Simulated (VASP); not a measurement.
Given:

```
Al3GaN4
1.0
    5.04096     0.00000    -0.00013
    0.00000     3.12866     0.00000
   -0.00349     0.00000     5.41470
Al Ga N
3 1 4
Direct
  0.50020   0.50000   0.16738
  0.00097   0.50000   0.83486
  0.00104   0.00000   0.33168
  0.49948   0.00000   0.66624
  0.11126   0.00000   0.66633
  0.12249   0.50000   0.16723
  0.62503   0.50000   0.84016
  0.62313   0.00000   0.32633
```

All values below come from PBEsol GGA, VASP's PBE PAW potentials (set 64) (plane waves; VASP). Numerical set-up: 520 eV cut-off, 5×8×5 Γ-centred mesh, tetrahedra with Blöchl corrections, potentials Al Ga_d N.

The cores are frozen, which limits the accuracy of field gradients.

Question: Give the principal components of the electric field gradient (V/Å²) and the asymmetry η at each nucleus. Order the components as |Vzz| ≥ |Vxx| ≥ |Vyy|, so that η = (Vyy − Vxx)/Vzz.

Answer: 
```csv
atom,Vxx,Vyy,Vzz,η
Al1,-2.7,-1.4,4.1,0.30
Al2,-2.6,-1.0,3.6,0.43
Al3,-2.6,-1.2,3.8,0.38
Ga4,-6.6,-4.8,11.4,0.16
N5,-9.4,-9.2,18.6,0.01
N6,0.5,0.3,-0.8,0.32
N7,16.9,3.2,-20.2,0.68
N8,-10.3,-9.8,20.1,0.03
```

The structure comes from a computed database's Al3GaN4 entry (Pm); how it stands against other phases isn't given here. It was relaxed first.
